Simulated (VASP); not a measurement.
# NbSF₃: screened Coulomb integrals of an active space by constrained RPA

NbSF₃, molecule in box, 5 atoms in the cell. PBE, constrained RPA for the effective Coulomb interaction; PAW potentials F_GW, Nb_sv_GW, S_GW (PBE set).

Room added around the molecule (Å): 8; Target states: HOMO-1 to LUMO+1; Empty bands asked for: 383; Cutoff of the response function (eV): 80.

## Input

INCAR.step1:
```
SYSTEM = NbSF3
ALGO = Normal
EDIFF = 1E-7
ENCUT = 490
GGA = PE
ISMEAR = -1
LASPH = .True.
LCHARG = .False.
LWAVE = .True.
NELM = 150
PREC = Accurate
SIGMA = 0.02
```

INCAR.step2, as INCAR.step1 but for:
```
- NELM = 150
+ LOPTICS = .True.
+ NBANDS = 403
+ NELM = 40
+ NELMIN = 12
```

INCAR.step3:
```
SYSTEM = NbSF3
ALGO = CRPA
ENCUT = 490
ENCUTGW = 80
GGA = PE
ISMEAR = -1
LASPH = .TRUE.
LCHARG = .FALSE.
LOCALIZED_BASIS = BLOCH
LWAVE = .FALSE.
NBANDS = 404
NCRPA_BANDS = 19 20 21 22
NTARGET_STATES = 19 20 21 22
PREC = Accurate
PRECFOCK = Fast
SIGMA = 0.02
```

KPOINTS:
```
k-points
0
Gamma
  1 1 1
```

POSCAR:
```
NbSF3
1.0
   10.6400000000      0.0000000000      0.0000000000
    0.0000000000     10.9300000000      0.0000000000
    0.0000000000      0.0000000000     10.9400000000
F Nb S
3 1 1
Direct
    0.3880216100      0.4519533400      0.6344926900
    0.6238392800      0.3660247000      0.5030850100
    0.3761607200      0.3829414500      0.3655073100
    0.4740460500      0.4501967100      0.4877742300
    0.5159633400      0.6339753000      0.4389625300
```

Commands (each step's output is kept before the next begins):
```
cat potpaw_PBE.64/F_GW/POTCAR potpaw_PBE.64/Nb_sv_GW/POTCAR potpaw_PBE.64/S_GW/POTCAR > POTCAR
cp INCAR.step1 INCAR
mpirun -np 4 vasp_std > vasp.out
cp INCAR.step2 INCAR
mpirun -np 4 vasp_std > vasp.out
cp INCAR.step3 INCAR
mpirun -np 4 vasp_std > vasp.out
```

## Result

- Screened Coulomb integral, mean over all pairs of target states (eV): 6.95
- Bare Coulomb integral, mean over all pairs (eV): 9.10

Target levels:

| Band | Energy (eV) | Occupation |
|---|---|---|
| 19 | -6.76 | 1.00 |
| 20 | -6.76 | 1.00 |
| 21 | -2.96 | 0.00 |
| 22 | -2.96 | 0.00 |

Screened density-density integrals (eV):

| Band | 19 | 20 | 21 | 22 |
|---|---|---|---|---|
| 19 | 7.74 | 7.00 | 6.52 | 6.51 |
| 20 | 7.00 | 7.74 | 6.51 | 6.52 |
| 21 | 6.52 | 6.51 | 7.73 | 7.04 |
| 22 | 6.51 | 6.52 | 7.04 | 7.73 |

Screened exchange integrals (eV):

| Band | 19 | 20 | 21 | 22 |
|---|---|---|---|---|
| 19 | 7.74 | 0.37 | 0.33 | 0.32 |
| 20 | 0.37 | 7.74 | 0.32 | 0.33 |
| 21 | 0.33 | 0.32 | 7.73 | 0.34 |
| 22 | 0.32 | 0.33 | 0.34 | 7.73 |

Bare density-density integrals (eV):

| Band | 19 | 20 | 21 | 22 |
|---|---|---|---|---|
| 19 | 10.53 | 9.57 | 7.87 | 7.87 |
| 20 | 9.57 | 10.52 | 7.86 | 7.87 |
| 21 | 7.87 | 7.86 | 11.01 | 10.18 |
| 22 | 7.87 | 7.87 | 10.18 | 11.01 |

Limits: bands 19 and 20 have equal energies; bands 21 and 22 have equal energies, and equal levels are mixed arbitrarily, so single integrals with them aren't fixed.

VASP 6.6.1 took 352 s on 4 cores (Intel Xeon Platinum 8488C (Sapphire Rapids)), a shared host.
